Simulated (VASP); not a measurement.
SnSe (space group Fm-3m): the measured cell of entry 9008725 of the Crystallography Open Database is

```cif
data_SeSn
_chemical_formula_sum 'Sn1 Se1'
_space_group_name_H-M_alt 'P 1'
_space_group_IT_number 1
_cell_length_a 4.25678
_cell_length_b 4.25678
_cell_length_c 4.25678
_cell_angle_alpha 60.000
_cell_angle_beta 60.000
_cell_angle_gamma 60.000
loop_
_space_group_symop_operation_xyz
  'x, y, z'
loop_
_atom_site_label
_atom_site_type_symbol
_atom_site_fract_x
_atom_site_fract_y
_atom_site_fract_z
_atom_site_occupancy
Sn1 Sn 0.00000 0.00000 0.00000 1
Se1 Se 0.50000 0.50000 0.50000 1
```

The numbers are results of r2SCAN+rVV10, VASP's PBE PAW potentials (set 64) (plane waves; VASP), not measurements. Settings: 400 eV cut-off, 9×9×9 Γ-centred mesh, tetrahedra with Blöchl corrections, potentials Sn_d Se.

The calculation is for a static lattice at zero pressure; the measurement, whose temperature isn't given here, holds thermal and zero-point expansion. The entry's conditions were not checked, so it may have been measured under pressure.

Q: How far does the relaxed conventional cell lie from the measured one?

A: 
```
             measured  computed  difference
-----------  --------  --------  ----------
a (Å)           6.020     5.987      -0.5 %
V (Å³/atom)     27.27     26.83      -1.6 %
```

The structure comes from a measured SnSe entry (Fm-3m) of the Crystallography Open Database, whose conditions weren't checked. It was relaxed first. Symmetry was kept, so distortions that lower it aren't found.
